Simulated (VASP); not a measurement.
Level of theory: PBE GGA, VASP's PBE PAW potentials (set 64) (plane waves; VASP).

VASP ran on this input.

### INCAR
```
# general
SYSTEM  = CoSi2
PREC    = Accurate
ENCUT   = 400
LREAL   = .FALSE.
LASPH   = .TRUE.

# electronic loop
EDIFF   = 1E-6
NELM    = 100
ALGO    = Normal
LMAXMIX = 4

# smearing
ISMEAR  = 1
SIGMA   = 0.1

# functional
GGA     = PE

# ions
ISIF    = 2

# output
LWAVE   = .FALSE.
LCHARG  = .FALSE.
```

POSCAR:
```
CoSi2
1
    0.0000000000     2.6535740000     2.7119450000
    2.6229830000     0.0000000000     2.7119450000
    2.6229830000     2.6535740000     0.0000000000
Co Si
1 2
Direct
  0.0000000000   0.0000000000   0.0000000000
  0.2500000000   0.2500000000   0.2500000000
  0.7399360000   0.7600640000   0.7600640000
```

**KPOINTS**
```
kpoints
0
gamma
 9 9 9
```

POTCAR, in this order: Co Si (PBE.64 set). Program: vasp_std.

What VASP printed:

File OSZICAR:
```
       N       E                     dE             d eps       ncg     rms          rms(c)
DAV:   1     0.620927915680E+02    0.62093E+02   -0.59583E+03  4988   0.109E+03
DAV:   2    -0.169648658535E+02   -0.79058E+02   -0.73527E+02  5004   0.236E+02
DAV:   3    -0.205884764897E+02   -0.36236E+01   -0.35205E+01  6268   0.578E+01
DAV:   4    -0.206724567802E+02   -0.83980E-01   -0.83727E-01  5820   0.866E+00
DAV:   5    -0.206750739243E+02   -0.26171E-02   -0.26165E-02  6468   0.155E+00    0.146E+01
DAV:   6    -0.241424528812E+02   -0.34674E+01   -0.39667E+01  6008   0.136E+02    0.175E+01
DAV:   7    -0.192729367175E+02    0.48695E+01   -0.16978E+01  6412   0.107E+02    0.361E+00
DAV:   8    -0.192973498958E+02   -0.24413E-01   -0.10332E+00  5688   0.842E+00    0.190E+00
DAV:   9    -0.192624738004E+02    0.34876E-01   -0.10460E-01  6196   0.691E+00    0.446E-01
DAV:  10    -0.192625057560E+02   -0.31956E-04   -0.57663E-03  5944   0.781E-01    0.557E-02
DAV:  11    -0.192624933702E+02    0.12386E-04   -0.24755E-04  7372   0.249E-01    0.386E-02
DAV:  12    -0.192625124865E+02   -0.19116E-04   -0.43894E-05  5340   0.704E-02    0.221E-02
DAV:  13    -0.192625129509E+02   -0.46440E-06   -0.21302E-06  5324   0.121E-02
   1 F= -.19262513E+02 E0= -.19262316E+02  d E =-.591950E-03
```

### OUTCAR
```
------------------------ aborting loop because EDIFF is reached ----------------------------------------
  FORCE on cell =-STRESS in cart. coord.  units (eV):
  Direction    XX          YY          ZZ          XY          YZ          ZX
  --------------------------------------------------------------------------------------
  Total        1.1947886      0.8693816      0.4817263      0.0000000      0.5061919      0.0000000
  in kB       50.7065560     36.8963543     20.4443522      0.0000000     21.4826689      0.0000000
  external PRESSURE =      36.0157542 kB  Pullay stress =       0.0000000 kB
  volume of cell :       37.75
      direct lattice vectors                 reciprocal lattice vectors
     0.000000000  2.653574000  2.711945000    -0.190622661  0.188425120  0.184369521
     2.622983000  0.000000000  2.711945000     0.190622661 -0.188425120  0.184369521
     2.622983000  2.653574000  0.000000000     0.190622661  0.188425120 -0.184369521
 POSITION                                       TOTAL-FORCE (eV/Angst)
 -----------------------------------------------------------------------------------
      0.00000      0.00000      0.00000         0.330131      0.000000     -0.000000
      1.31149      1.32679      1.35597         0.183733     -0.000000     -0.000000
      3.98727      3.98036      4.06792        -0.513864     -0.000000      0.000000
 -----------------------------------------------------------------------------------
    total drift:                                0.000032     -0.000000      0.000001
  FREE ENERGIE OF THE ION-ELECTRON SYSTEM (eV)
  ---------------------------------------------------
  free  energy   TOTEN  =       -19.2625129509 eV

  energy  without entropy=      -19.2619210008  energy(sigma->0) =      -19.26231563
```
(Selected blocks of OUTCAR.)

The compound is CoSi2 in the fluorite structure. The cell was not relaxed at this level, atoms are displaced from their ideal sites. The run is not spin-polarised, so no magnetic state was tried. The electron count is odd and the run is not spin-polarised, which forces a metal.
